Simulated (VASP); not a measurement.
Output of a VASP run:

**OSZICAR**
```
       N       E                     dE             d eps       ncg     rms          rms(c)
DAV:   1     0.110336174428E+03    0.11034E+03   -0.94895E+03   744   0.118E+03
DAV:   2    -0.985710479487E+01   -0.12019E+03   -0.11693E+03   895   0.225E+02
DAV:   3    -0.149971912268E+02   -0.51401E+01   -0.51169E+01   910   0.495E+01
DAV:   4    -0.150457661655E+02   -0.48575E-01   -0.48565E-01   860   0.513E+00
DAV:   5    -0.150465016520E+02   -0.73549E-03   -0.73547E-03   951   0.595E-01    0.133E+01
DAV:   6    -0.143846697796E+02    0.66183E+00   -0.52143E+00   741   0.231E+01    0.744E+00
DAV:   7    -0.142093468725E+02    0.17532E+00   -0.99003E-01   734   0.105E+01    0.382E+00
DAV:   8    -0.141894652663E+02    0.19882E-01   -0.63367E-02   860   0.192E+00    0.804E-01
DAV:   9    -0.141858426203E+02    0.36226E-02   -0.12453E-02   860   0.120E+00    0.174E-01
DAV:  10    -0.141861439082E+02   -0.30129E-03   -0.14626E-03   874   0.270E-01    0.595E-02
DAV:  11    -0.141862037910E+02   -0.59883E-04   -0.45537E-05   916   0.523E-02    0.304E-02
DAV:  12    -0.141862097656E+02   -0.59746E-05   -0.15793E-05   832   0.317E-02    0.737E-03
DAV:  13    -0.141862109208E+02   -0.11552E-05   -0.21963E-06   923   0.110E-02    0.129E-03
DAV:  14    -0.141862112187E+02   -0.29785E-06   -0.22969E-07   768   0.357E-03    0.657E-04
DAV:  15    -0.141862112870E+02   -0.68301E-07   -0.23584E-08   647   0.117E-03
   1 F= -.14186211E+02 E0= -.14186211E+02  d E =-.421907E-14
```

### OUTCAR
```
------------------------ aborting loop because EDIFF is reached ----------------------------------------
  FORCE on cell =-STRESS in cart. coord.  units (eV):
  Direction    XX          YY          ZZ          XY          YZ          ZX
  --------------------------------------------------------------------------------------
  Total        1.9644091      1.9644094      2.1535267      0.0000000      0.0000000      0.0000000
  in kB       42.4197498     42.4197563     46.5035839      0.0000000      0.0000000      0.0000000
  external PRESSURE =      43.7810300 kB  Pullay stress =       0.0000000 kB
  volume of cell :       74.19
      direct lattice vectors                 reciprocal lattice vectors
     1.879855299 -3.256005138  0.000000000     0.265977919 -0.153562411  0.000000000
     1.879855299  3.256005138  0.000000000     0.265977919  0.153562411  0.000000000
     0.000000000  0.000000000  6.060869439     0.000000000  0.000000000  0.164992830
 POSITION                                       TOTAL-FORCE (eV/Angst)
 -----------------------------------------------------------------------------------
      0.00000      0.00000      0.00000         0.000000      0.000000      1.334314
      1.87986      1.08534      1.30223        -0.000000     -0.000000      0.229356
      1.87986     -1.08534      4.90864        -0.000000     -0.000000     -1.563670
 -----------------------------------------------------------------------------------
    total drift:                               -0.000000     -0.000037     -0.000060
  FREE ENERGIE OF THE ION-ELECTRON SYSTEM (eV)
  ---------------------------------------------------
  free  energy   TOTEN  =       -14.1862112870 eV

  energy  without entropy=      -14.1862112870  energy(sigma->0) =      -14.18621129
```
(Selected blocks of OUTCAR.)

### POSCAR
```
PtSe2
1
    1.8798552993    -3.2560051381    -0.0000000000
    1.8798552993     3.2560051381     0.0000000000
    0.0000000000     0.0000000000     6.0608694389
Pt Se
1 2
Direct
  0.0000000000   0.0000000000   0.0000000000
  0.3333330000   0.6666670000   0.2148582666
  0.6666670000   0.3333330000   0.8098906579
```

Problem. Write an INCAR and KPOINTS that could have produced this output.

Solution. One answer among several that fit: the input of the run itself, PBE GGA, plane waves, VASP's PBE PAW potentials (set 64).

**KPOINTS**
```
kpoints
0
G
6 6 4
0 0 0
```

**INCAR**
```
SYSTEM = PtSe2
PREC = Accurate
ENCUT = 480
EDIFF = 1E-7
NELM = 100
ALGO = Normal
LREAL = .FALSE.
LASPH = .TRUE.
ISMEAR = 0
SIGMA = 0.05
GGA = PE
LMAXMIX = 6
LWAVE = .FALSE.
LCHARG = .FALSE.
ISIF = 2
```

POTCAR, in this order: Pt Se (PBE.64 set). Program: vasp_std.

Without a dispersion term in the relaxation, distances and binding between the weakly bound layers, chains or molecules are unreliable, and so is what depends on them.

The compound is PtSe2 in the 1T layered structure. This cell was strained or had an atom moved on purpose.
